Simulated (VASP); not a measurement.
Calculation: PBE GGA, VASP's PBE PAW potentials (set 64) (plane waves; VASP 6.6.1).

The input files of a VASP run:

**INCAR**
```
ALGO=Normal
EDIFF=1E-7
ENCUT=520
GGA=PE
ISIF=2
ISMEAR=-5
LASPH=T
LCHARG=T
LEFG=T
LMAXMIX=4
LORBIT=11
LREAL=F
LWAVE=F
NEDOS=601
NELM=100
PREC=Accurate
SYSTEM=InN
```

**KPOINTS**
```
K-points
0
gamma
 11 11 6
```

File POSCAR:
```
InN
1.0
  1.7930213371  -3.1056041283   0.0000000000
  1.7930213371   3.1056041283   0.0000000000
  0.0000000000   0.0000000000   5.7833968605
In N
2 2
Cartesian
  1.7930213371  -1.0352034465   2.8908499707
  1.7930213371   1.0352034465   5.7825484009
  1.7930213371  -1.0352034465   5.0844543000
  1.7930213371   1.0352034465   2.1927558697
```

POTCAR, in this order: In_d N (PBE.64 set). Program: vasp_std.

Unless said otherwise, spin-orbit coupling is left out, though it shifts the bands of the heavy elements here.

Problem. Predict the energy per atom (σ→0), band gap (on the k-mesh).

Solution. 
| Property | Result |
|---|---|
| energy per atom (σ→0) | -5.353 eV/atom |
| band gap (on the k-mesh) | none (metal, semimetal or under 0.01 eV) |

File OSZICAR:
```
...
DAV:  10    -0.214100920122E+02    0.28250E-02   -0.13449E-02  4546   0.163E+00    0.160E-01
DAV:  11    -0.214109325291E+02   -0.84052E-03   -0.56884E-03  4260   0.640E-01    0.201E-01
DAV:  12    -0.214106729563E+02    0.25957E-03   -0.89735E-04  4402   0.374E-01    0.455E-02
DAV:  13    -0.214106592344E+02    0.13722E-04   -0.16956E-04  4260   0.943E-02    0.186E-02
DAV:  14    -0.214106613096E+02   -0.20752E-05   -0.78531E-06  3348   0.313E-02    0.690E-03
DAV:  15    -0.214106603533E+02    0.95621E-06   -0.35751E-06  3556   0.238E-02    0.379E-03
DAV:  16    -0.214106603658E+02   -0.12420E-07   -0.45710E-07  3368   0.600E-03
   1 F= -.21410660E+02 E0= -.21410660E+02  d E =0.000000E+00
```

The compound is InN in the wurtzite structure. It was relaxed first.
